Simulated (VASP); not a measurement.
Computed with PW91 GGA, VASP's PBE PAW potentials (set 64) (plane waves; VASP 6.6.1).

VASP ran on this input.

**INCAR**
```
ALGO=Normal
EDIFF=1E-6
ENCUT=300
GGA=91
ISIF=2
ISMEAR=-1
LASPH=.True.
LCHARG=.False.
LMAXMIX=4
LREAL=.False.
LWAVE=.False.
NELM=100
PREC=Accurate
SIGMA=0.01
SYSTEM=SiRu
```

KPOINTS:
```
Automatic mesh
0
Gamma
6 6 6
0 0 0
```

**POSCAR**
```
SiRu
1.0
  4.7467400000   0.0000000000   0.0000000000
  0.0000000000   4.7467400000   0.0000000000
  0.0000000000   0.0000000000   4.7467400000
Si Ru
4 4
Direct
  0.1624200000   0.3375800000   0.6624200000
  0.3375800000   0.6624200000   0.1624200000
  0.6624200000   0.1624200000   0.3375800000
  0.8375800000   0.8375800000   0.8375800000
  0.8705900000   0.6294100000   0.3705900000
  0.6294100000   0.3705900000   0.8705900000
  0.3705900000   0.8705900000   0.6294100000
  0.1294100000   0.1294100000   0.1294100000
```

POTCAR, in this order: Si Ru_pv (PBE.64 set). Program: vasp_std.

The run wrote:

OUTCAR:
```
 ion  position               nearest neighbor table
   1  0.162  0.338  0.662-   5 2.40   6 2.43   7 2.43   8 2.43   7 2.72   8 2.72   6 2.72   2 2.95
                             2 2.95   3 2.95   3 2.95   4 2.95   4 2.95
   2  0.338  0.662  0.162-   6 2.40   5 2.43   8 2.43   7 2.43   5 2.72   7 2.72   8 2.72   1 2.95
                             1 2.95   4 2.95   4 2.95   3 2.95   3 2.95
   3  0.662  0.162  0.338-   7 2.40   5 2.43   8 2.43   6 2.43   6 2.72   5 2.72   8 2.72   4 2.95
                             1 2.95   1 2.95   4 2.95   2 2.95   2 2.95
   4  0.838  0.838  0.838-   8 2.40   7 2.43   6 2.43   5 2.43   6 2.72   5 2.72   7 2.72   2 2.95
                             3 2.95   3 2.95   2 2.95   1 2.95   1 2.95
   5  0.871  0.629  0.371-   1 2.40   2 2.43   3 2.43   4 2.43   3 2.72   4 2.72   2 2.72   8 2.91
                             6 2.91   6 2.91   8 2.91   7 2.91   7 2.91
   6  0.629  0.371  0.871-   2 2.40   1 2.43   4 2.43   3 2.43   1 2.72   3 2.72   4 2.72   8 2.91
                             5 2.91   5 2.91   7 2.91   7 2.91   8 2.91
   7  0.371  0.871  0.629-   3 2.40   1 2.43   4 2.43   2 2.43   2 2.72   1 2.72   4 2.72   8 2.91
                             8 2.91   5 2.91   6 2.91   6 2.91   5 2.91
   8  0.129  0.129  0.129-   4 2.40   3 2.43   2 2.43   1 2.43   2 2.72   1 2.72   3 2.72   5 2.91
                             6 2.91   7 2.91   7 2.91   5 2.91   6 2.91
  LATTYP: Found a simple cubic cell.
 ALAT       =     4.7467400000
 Subroutine PRICEL returns:
 Original cell was already a primitive cell.
 Subroutine GETGRP returns: Found 12 space group operations
The static configuration has the point symmetry C_3 .
 The point group associated with its full space group is T   .
The dynamic configuration has the point symmetry C_3 .
...
```

OSZICAR:
```
       N       E                     dE             d eps       ncg     rms          rms(c)
DAV:   1     0.506198444907E+03    0.50620E+03   -0.31125E+04  2448   0.113E+03
DAV:   2    -0.401026284173E+02   -0.54630E+03   -0.53232E+03  2285   0.378E+02
DAV:   3    -0.658910800961E+02   -0.25788E+02   -0.25192E+02  2447   0.752E+01
DAV:   4    -0.663977440261E+02   -0.50666E+00   -0.50523E+00  2440   0.995E+00
DAV:   5    -0.664097187900E+02   -0.11975E-01   -0.11968E-01  2748   0.145E+00    0.308E+01
DAV:   6    -0.638899636491E+02    0.25198E+01   -0.22547E+01  2331   0.266E+01    0.696E+00
DAV:   7    -0.634282777460E+02    0.46169E+00   -0.33270E+00  2335   0.991E+00    0.708E+00
DAV:   8    -0.633219649959E+02    0.10631E+00   -0.41529E-01  2249   0.352E+00    0.744E-01
DAV:   9    -0.633205919641E+02    0.13730E-02   -0.18175E-02  2601   0.645E-01    0.445E-01
DAV:  10    -0.633200631106E+02    0.52885E-03   -0.25941E-03  2316   0.323E-01    0.115E-01
DAV:  11    -0.633200450215E+02    0.18089E-04   -0.24387E-04  2404   0.827E-02    0.509E-02
DAV:  12    -0.633200434682E+02    0.15532E-05   -0.16390E-05  2210   0.224E-02    0.103E-02
DAV:  13    -0.633200410767E+02    0.23915E-05   -0.22507E-06  1454   0.873E-03    0.395E-03
DAV:  14    -0.633200407152E+02    0.36157E-06   -0.28590E-07  1209   0.276E-03
   1 F= -.63320041E+02 E0= -.63320041E+02  d E =-.135947E-06
```

File OUTCAR:
```
------------------------ aborting loop because EDIFF is reached ----------------------------------------
  FORCE on cell =-STRESS in cart. coord.  units (eV):
  Direction    XX          YY          ZZ          XY          YZ          ZX
  --------------------------------------------------------------------------------------
  Total       -0.5583457     -0.5583457     -0.5583457      0.0000000      0.0000000      0.0000000
  in kB       -8.3642586     -8.3642586     -8.3642586      0.0000000      0.0000000      0.0000000
  external PRESSURE =      -8.3642586 kB  Pullay stress =       0.0000000 kB
  volume of cell :      106.95
      direct lattice vectors                 reciprocal lattice vectors
     4.746740000  0.000000000  0.000000000     0.210670903  0.000000000  0.000000000
     0.000000000  4.746740000  0.000000000     0.000000000  0.210670903  0.000000000
     0.000000000  0.000000000  4.746740000     0.000000000  0.000000000  0.210670903
 POSITION                                       TOTAL-FORCE (eV/Angst)
 -----------------------------------------------------------------------------------
      0.77097      1.60240      3.14434         0.025497     -0.025497      0.025497
      1.60240      3.14434      0.77097        -0.025497      0.025497      0.025497
      3.14434      0.77097      1.60240         0.025497      0.025497     -0.025497
      3.97577      3.97577      3.97577        -0.025497     -0.025497     -0.025497
      4.13246      2.98765      1.75909         0.053590     -0.053590      0.053590
      2.98765      1.75909      4.13246        -0.053590      0.053590      0.053590
      1.75909      4.13246      2.98765         0.053590      0.053590     -0.053590
      0.61428      0.61428      0.61428        -0.053590     -0.053590     -0.053590
 -----------------------------------------------------------------------------------
    total drift:                                0.000002      0.000002     -0.000000
  FREE ENERGIE OF THE ION-ELECTRON SYSTEM (eV)
  ---------------------------------------------------
  free  energy   TOTEN  =       -63.3200407152 eV

  energy  without entropy=      -63.3200405792  energy(sigma->0) =      -63.32004065
```
(Selected blocks of OUTCAR.)

At this cut-off the stress carries a Pulay error, which pulls relaxed volumes low.

The structure comes from a computed database's SiRu entry; how it stands against other phases isn't given here. The cell was not relaxed at this level. The run is one of a series of settings (GGA = 91 against the base run), some of them coarse on purpose.
